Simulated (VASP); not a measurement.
# TiP (F-43m) in VASP: settings compared

TiP is run at these levels: LDA, PBE; tasks: single point.

All numbers are computed with VASP 6.6.1; they aren't measurements. Logs are shortened: lines on timing, memory, paths and dates and some standing lists are left out, and cuts for length are marked.

### 1 The cell of the first run

The structure is cubic, space group F-43m (No. 216). Conventional cell: a = 5.551 Å, b = 5.551 Å, c = 5.551 Å, α = 90.00°, β = 90.00°, γ = 90.00°. Ti (site symmetry -43m) has 4 P at 2.40 Å within 3.2 Å. P (site symmetry -43m) has 4 Ti at 2.40 Å within 3.2 Å.

### 2 Single point, LDA

INCAR reads:

```
PREC = Accurate
ENCUT = 500
EDIFF = 1E-6
ISMEAR = -1
SIGMA = 0.05
LREAL = F
LASPH = T
NELM = 120
ALGO = Normal
ISIF = 2
LWAVE = F
LCHARG = F
GGA = CA
NBANDS = 16
GGA_COMPAT = F
```

KPOINTS reads:

```
regular mesh
0
Gamma
  8 8 8
```

POSCAR reads:

```
TiP
1.0
    0.0000000000      2.7753000000      2.7753000000
    2.7753000000      0.0000000000      2.7753000000
    2.7753000000      2.7753000000      0.0000000000
Ti P
1 1
Direct
    0.5000000000      0.5000000000      0.5000000000
    0.2500000000      0.2500000000      0.2500000000
```

Potentials or basis: VASP PAW LDA potentials, release 64 (Ti_sv, P).

The run is started by

```bash
> cat potpaw_LDA.64/Ti_sv/POTCAR potpaw_LDA.64/P/POTCAR > POTCAR
> mpirun -np 1 vasp_std > vasp.out
```

OUTCAR:

```text
PREC = Accurate
   ENCUT = 500
   EDIFF = 1E-6
   ISMEAR = -1
   LREAL = F
   LASPH = T
   NELM = 120
   ISIF = 2
   GGA = CA

 ion  position               nearest neighbor table
   1  0.500  0.500  0.500-   2 2.40   2 2.40   2 2.40   2 2.40
   2  0.250  0.250  0.250-   1 2.40   1 2.40   1 2.40   1 2.40

  LATTYP: Found a face centered cubic cell.
 ALAT       =     5.5506000000

  Lattice vectors:

 A1 = (   0.0000000000,   2.7753000000,   2.7753000000)
 A2 = (   2.7753000000,   0.0000000000,   2.7753000000)
 A3 = (   2.7753000000,   2.7753000000,   0.0000000000)

Analysis of symmetry for initial positions (statically):
=====================================================================
 Subroutine PRICEL returns:
 Original cell was already a primitive cell.

 Routine SETGRP: Setting up the symmetry group for a
 face centered cubic supercell.

 Subroutine GETGRP returns: Found 24 space group operations
 (whereof 24 operations were pure point group operations)
 out of a pool of 48 trial point group operations.

The static configuration has the point symmetry T_d .

Analysis of symmetry for dynamics (positions and initial velocities):
=====================================================================
 Subroutine PRICEL returns:
 Original cell was already a primitive cell.

 Routine SETGRP: Setting up the symmetry group for a
 face centered cubic supercell.

 Subroutine GETGRP returns: Found 24 space group operations
 (whereof 24 operations were pure point group operations)
 out of a pool of 48 trial point group operations.

The dynamic configuration has the point symmetry T_d .

 Subroutine INISYM returns: Found 24 space group operations
 (whereof 24 operations are pure point group operations),
 and found     1 'primitive' translations

----------------------------------------------------------------------------------------

                                     Primitive cell

  volume of cell :      42.7523

  direct lattice vectors                    reciprocal lattice vectors
     0.000000000  2.775300000  2.775300000    -0.180160703  0.180160703  0.180160703
     2.775300000  0.000000000  2.775300000     0.180160703 -0.180160703  0.180160703
     2.775300000  2.775300000  0.000000000     0.180160703  0.180160703 -0.180160703

  length of vectors
     3.924866900  3.924866900  3.924866900     0.312047492  0.312047492  0.312047492

  position of ions in fractional coordinates (direct lattice)
     0.500000000  0.500000000  0.500000000
     0.250000000  0.250000000  0.250000000

  ion indices of the primitive-cell ions
   primitive index   ion index
                 1           1
                 2           2

----------------------------------------------------------------------------------------

 KPOINTS: regular mesh

Automatic generation of k-mesh.
 Grid dimensions read from file:
 generate k-points for:    8    8    8

 Generating k-lattice:

  Cartesian coordinates                     Fractional coordinates (reciprocal lattice)
    -0.022520088  0.022520088  0.022520088     0.125000000  0.000000000  0.000000000
     0.022520088 -0.022520088  0.022520088     0.000000000  0.125000000  0.000000000
     0.022520088  0.022520088 -0.022520088     0.000000000  0.000000000  0.125000000

  Length of vectors
     0.039005936  0.039005936  0.039005936

  Shift w.r.t. Gamma in fractional coordinates (k-lattice)
     0.000000000  0.000000000  0.000000000

 Subroutine IBZKPT returns following result:
 ===========================================

 Found     29 irreducible k-points:

 Following reciprocal coordinates:
            Coordinates               Weight
  0.000000  0.000000  0.000000      1.000000
  0.125000  0.000000  0.000000      8.000000
  0.250000  0.000000  0.000000      8.000000
  0.375000  0.000000  0.000000      8.000000
  0.500000  0.000000  0.000000      4.000000
  0.125000  0.125000  0.000000      6.000000
[... 16 lines left out ...]
  0.500000  0.250000  0.125000     48.000000
 -0.375000  0.250000  0.125000     24.000000
 [... further k-points ...]
   k-points           NKPTS =     29   k-points in BZ     NKDIM =     29   number of bands    NBANDS=     16
   number of dos      NEDOS =    301   number of ions     NIONS =      2
   total plane-waves  NPLWV =  27000
   dimension x,y,z NGX =    30 NGY =   30 NGZ =   30
   dimension x,y,z NGXF=    60 NGYF=   60 NGZF=   60
   ions per type =               1   1
   NGX,Y,Z   is equivalent  to a cutoff of  12.71, 12.71, 12.71 a.u.
   NGXF,Y,Z  is equivalent  to a cutoff of  25.41, 25.41, 25.41 a.u.
 SYSTEM =  unknown system
   PREC   = accura    normal or accurate (medium, high low for compatibility)
   ISTART =      0    job   : 0-new  1-cont  2-samecut
   ICHARG =      2    charge: 1-file 2-atom 10-const
   ISPIN  =      1    spin polarized calculation?
   LNONCOLLINEAR =      F non collinear calculations
   LSORBIT =      F    spin-orbit coupling
   LASPH  =      T    aspherical Exc in radial PAW
   ENCUT  =  500.0 eV  36.75 Ry    6.06 a.u.   7.16  7.16  7.16*2*pi/ulx,y,z
   NELM   =    120;   NELMIN=  2; NELMDL= -5     # of ELM steps
   EDIFF  = 0.1E-05   stopping-criterion for ELM
   LREAL  =      F    real-space projection
[... 7 lines left out ...]
   TEBEG  =    0.0;   TEEND  =   0.0 temperature during run
   PSTRESS=    0.0 pullay stress
   NELECT =      17.0000    total number of electrons
   NUPDOWN=      -1.0000    fix difference up-down
   EMIN   =  10.00;   EMAX   =-10.00  energy-range for DOS
   EFERMI =   0.00;   METHOD = LEGACY
   ISMEAR =    -1;   SIGMA  =   0.05  broadening in eV -4-tet -1-fermi 0-gaus
   EFERMI_NEDOS =   21; number of points for ismear=-14 and -15
   IALGO  =     38    algorithm
   IMIX   =      4    mixing-type and parameters
     AMIX     =   0.40;   BMIX     =  1.00
     AMIX_MAG =   1.60;   BMIX_MAG =  1.00
  volume/ion in A,a.u.               =      21.38       144.25
  Fermi-wavevector in a.u.,A,eV,Ry     =   1.203847  2.274940 19.718202  1.449247
  Thomas-Fermi vector in A             =   2.339589
   LORBIT       =      0    0 simple, 1 ext, 2 COOP (PROOUT), +10 PAW based schemes
   GGA     = CA    functional components
   LHFCALC =     F    Hartree Fock is set to
   AEXX    =    0.0000 exact exchange contribution
   IVDW    =     0    specifies the selected vdW correction
   LEPSILON=     F    determine dielectric tensor
   LRPA    =     F    only Hartree local field effects (RPA)
 non-spin polarized calculation
  energy-cutoff  :      500.00
  volume of cell :       42.75
 maximum number of plane-waves:      1106
 NGX is ok and might be reduce to    30
   NGX = 15   NGY = 15   NGZ = 15

 number of electron      17.0000002 magnetization

 Free energy of the ion-electron system (eV)
  ---------------------------------------------------
  ext. energy  EPLUGINS =         0.00000000
  ---------------------------------------------------
  free energy    TOTEN  =       -15.46412254 eV

  energy without entropy =      -15.44656172  energy(sigma->0) =      -15.45534213

 E-fermi :   5.2698     XC(G=0): -10.0168

 val. band max:        5.2226889629   @ k =   0.3750   0.2500   0.1250
 cond. band min:       5.2772191955   @ k =  -0.3750   0.2500   0.0000
 fundamental gap:      0.0545302326
 Fermi energy:         5.2697916827

 k-point     1 :       0.0000    0.0000    0.0000
  band No.  band energies     occupation
      1     -51.4477      2.00000
      2     -28.0808      2.00000
      3     -28.0808      2.00000
      4     -28.0808      2.00000
      5      -5.6939      2.00000
      6       2.6416      2.00000
[... 8 lines left out ...]
     15      12.7453      0.00000
     16      12.7453      0.00000

 k-point     2 :       0.1250    0.0000    0.0000
  band No.  band energies     occupation
      1     -51.4473      2.00000
      2     -28.0868      2.00000
      3     -28.0817      2.00000
      4     -28.0817      2.00000
      5      -5.5527      2.00000
      6       2.3764      2.00000
[... 8 lines left out ...]
     15      12.6850      0.00000
     16      13.0182      0.00000

 k-point     3 :       0.2500    0.0000    0.0000
  band No.  band energies     occupation
      1     -51.4464      2.00000
      2     -28.1013      2.00000
      3     -28.0839      2.00000
      4     -28.0839      2.00000
      5      -5.1843      2.00000
      6       1.8207      2.00000
[... 8 lines left out ...]
     15      12.7492      0.00000
     16      13.4594      0.00000

 k-point     4 :       0.3750    0.0000    0.0000
  band No.  band energies     occupation
      1     -51.4454      2.00000
      2     -28.1156      2.00000
      3     -28.0860      2.00000
      4     -28.0860      2.00000
      5      -4.7658      2.00000
      6       1.3266      2.00000
[... 8 lines left out ...]
     15      13.5739      0.00000
     16      13.5742      0.00000

 k-point     5 :       0.5000    0.0000    0.0000
  band No.  band energies     occupation
      1     -51.4450      2.00000
      2     -28.1215      2.00000
      3     -28.0869      2.00000
      4     -28.0869      2.00000
      5      -4.5726      2.00000
      6       1.1276      2.00000
[... 8 lines left out ...]
     15      13.5602      0.00000
     16      13.5602      0.00000

 k-point     6 :       0.1250    0.1250    0.0000
  band No.  band energies     occupation
      1     -51.4472      2.00000
      2     -28.0868      2.00000
      3     -28.0830      2.00000
      4     -28.0830      2.00000
      5      -5.5055      2.00000
      6       2.3085      2.00000
[... 8 lines left out ...]
     15      12.2462      0.00000
     16      13.3781      0.00000
[... 267 lines left out ...]
 k-point    21 :       0.5000    0.5000    0.0000
  band No.  band energies     occupation
      1     -51.4441      2.00000
      2     -28.1212      2.00000
      3     -28.0957      2.00000
      4     -28.0957      2.00000
      5      -4.1969      2.00000
      6       0.9852      2.00000
[... 8 lines left out ...]
     15      12.0684      0.00000
     16      16.8568      0.00000

 k-point    22 :       0.3750    0.2500    0.1250
  band No.  band energies     occupation
      1     -51.4457      2.00000
      2     -28.1054      2.00000
      3     -28.0910      2.00000
      4     -28.0865      2.00000
      5      -4.8961      2.00000
      6       1.6393      2.00000
[... 8 lines left out ...]
     15      12.5830      0.00000
     16      13.1496      0.00000

 k-point    23 :       0.5000    0.2500    0.1250
  band No.  band energies     occupation
      1     -51.4449      2.00000
      2     -28.1135      2.00000
      3     -28.0955      2.00000
      4     -28.0889      2.00000
      5      -4.5482      2.00000
      6       1.5062      2.00000
[... 8 lines left out ...]
     15      12.7929      0.00000
     16      13.6709      0.00000

 k-point    24 :      -0.3750    0.2500    0.1250
  band No.  band energies     occupation
      1     -51.4445      2.00000
      2     -28.1169      2.00000
      3     -28.0970      2.00000
      4     -28.0901      2.00000
      5      -4.3927      2.00000
      6       1.4979      2.00000
[... 8 lines left out ...]
     15      12.9849      0.00000
     16      14.2403      0.00000

 [... further k-points ...]

------------------------ aborting loop because EDIFF is reached ----------------------------------------

  FORCE on cell =-STRESS in cart. coord.  units (eV):
  Direction    XX          YY          ZZ          XY          YZ          ZX
  --------------------------------------------------------------------------------------
  -------------------------------------------------------------------------------------
  Total       -1.3370870     -1.3370870     -1.3370870      0.0000000      0.0000000      0.0000000
  in kB      -50.1083879    -50.1083879    -50.1083879      0.0000000      0.0000000      0.0000000
  external PRESSURE =     -50.1083879 kB  Pullay stress =       0.0000000 kB

 VOLUME and BASIS-vectors are now :
 -----------------------------------------------------------------------------
  energy-cutoff  :      500.00
  volume of cell :       42.75
      direct lattice vectors                 reciprocal lattice vectors
     0.000000000  2.775300000  2.775300000    -0.180160703  0.180160703  0.180160703
     2.775300000  0.000000000  2.775300000     0.180160703 -0.180160703  0.180160703
     2.775300000  2.775300000  0.000000000     0.180160703  0.180160703 -0.180160703

 POSITION                                       TOTAL-FORCE (eV/Angst)
 -----------------------------------------------------------------------------------
      2.77530      2.77530      2.77530        -0.000000     -0.000000     -0.000000
      1.38765      1.38765      1.38765         0.000000      0.000000      0.000000
 -----------------------------------------------------------------------------------
    total drift:                               -0.000000     -0.000000     -0.000000

  FREE ENERGIE OF THE ION-ELECTRON SYSTEM (eV)
  ---------------------------------------------------
  free  energy   TOTEN  =       -15.4641225421 eV

  energy  without entropy=      -15.4465617229  energy(sigma->0) =      -15.45534213
```

Run time: 24 s. Hardware: 1 thread of Intel Xeon 8481C, shared host; peak memory 0.15 GiB.

Results:

* Free energy: -15.4641 eV
* Pressure: -5.0 GPa
* Band gap on the k mesh: zero (an odd number of electrons rules out a gap without spin polarisation)

Caveat: the cell stands under tension; an odd number of electrons without spin polarisation forces a metal; a magnetic or distorted state may lie lower.

### 3 Single point, PBE

This run uses another cell than the first one, of 22.23 Å³/atom.

INCAR reads:

```
SYSTEM = TiP
ALGO = Normal ; EDIFF = 1E-6
ENCUT = 500 ; GGA = PE
GGA_COMPAT = .FALSE. ; ISIF = 2
ISMEAR = -1 ; LASPH = .TRUE.
LCHARG = .FALSE. ; LREAL = .FALSE.
LWAVE = .FALSE. ; NBANDS = 16
NELM = 120 ; PREC = Accurate
SIGMA = 0.05
```

KPOINTS reads:

```
k-points
0
G
  8 8 8
  0 0 0
```

POSCAR reads:

```
TiP
1.0
    0.0000000000      2.8118212934      2.8118212934
    2.8118212934      0.0000000000      2.8118212934
    2.8118212934      2.8118212934      0.0000000000
Ti P
1 1
Direct
    0.5000000000      0.5000000000      0.5000000000
    0.2500000000      0.2500000000      0.2500000000
```

Potentials or basis: VASP PAW PBE potentials, release 64 (Ti_sv, P).

The run is started by

```bash
> cat potpaw_PBE.64/Ti_sv/POTCAR potpaw_PBE.64/P/POTCAR > POTCAR
> mpirun -np 1 vasp_std > vasp.out
```

It took 18 s on 1 thread of Intel Xeon 8481C, shared host; peak memory 0.17 GiB.

The run converged. Its results:

| Item | Value |
| --- | --- |
| Free energy | -14.2243 eV |
| Pressure | -3.1 GPa |
| Band gap on the k mesh | zero (an odd number of electrons rules out a gap without spin polarisation) |

Levels at points of the mesh, in eV from the Fermi level:
```
           k point  band 4  band 5  band 6  band 7  band 8  band 9  band 10  band 11  band 12  band 13
(0.00, 0.00, 0.00)  -33.80  -10.95   -2.64   -2.64   -2.64    0.44     0.44     3.38     4.53     4.53
(0.50, 0.00, 0.00)  -33.80   -9.92   -4.11   -2.36   -2.36    0.68     0.68     0.80     2.85     2.85
(0.50, 0.50, 0.00)  -33.81   -9.57   -4.21   -1.90   -1.90   -0.59     0.95     1.05     1.34     1.34
```

Caveat: the cell stands under tension; an odd number of electrons without spin polarisation forces a metal; a magnetic or distorted state may lie lower.

### 4 Single point, PBE

This run uses another cell than the first one, of 22.23 Å³/atom.

INCAR reads:

```
PREC     = Accurate       # precision mode
ENCUT    = 500            # plane-wave cutoff, eV
EDIFF    = 1E-6           # SCF threshold, eV
ISMEAR   = -1             # smearing method
SIGMA    = 0.05           # smearing width, eV
LREAL    = False          # projectors in reciprocal space
LASPH    = True           # aspherical terms in the spheres
NELM     = 120            # most SCF steps
ALGO     = Normal         # electronic algorithm
ISIF     = 2              # what is computed and relaxed
LWAVE    = False          # write WAVECAR
LCHARG   = False          # write CHGCAR
GGA      = PE             # functional
NBANDS   = 16             # bands
GGA_COMPAT= False
```

KPOINTS reads:

```
Automatic mesh
0
Gamma
  8 8 8
```

POSCAR is that of step 3.

The run is started by

```bash
> cat potpaw_PBE.64/Ti_sv/POTCAR potpaw_PBE.64/P/POTCAR > POTCAR
> mpirun -np 1 vasp_std > vasp.out
```

It took 23 s on 1 thread of Intel Xeon 8481C, shared host; peak memory 0.17 GiB.

It converged, with:

```
Free energy            : -14.2243 eV
Pressure               : -3.1 GPa
Band gap on the k mesh : zero (an odd number of electrons rules out a gap without spin polarisation)
```

Levels at points of the mesh, in eV from the Fermi level:
| k point | band 5 | band 6 | band 7 | band 8 | band 9 | band 10 | band 11 | band 12 |
| --- | --- | --- | --- | --- | --- | --- | --- | --- |
| (0.00, 0.00, 0.00) | -10.95 | -2.64 | -2.64 | -2.64 | 0.44 | 0.44 | 3.38 | 4.53 |
| (0.50, 0.00, 0.00) | -9.92 | -4.11 | -2.36 | -2.36 | 0.68 | 0.68 | 0.80 | 2.85 |
| (0.50, 0.50, 0.00) | -9.57 | -4.21 | -1.90 | -1.90 | -0.59 | 0.95 | 1.05 | 1.34 |

Caveat: the cell stands under tension; an odd number of electrons without spin polarisation forces a metal; a magnetic or distorted state may lie lower.

The gap in the log of VASP goes by the Fermi energy; the results here count the filled bands.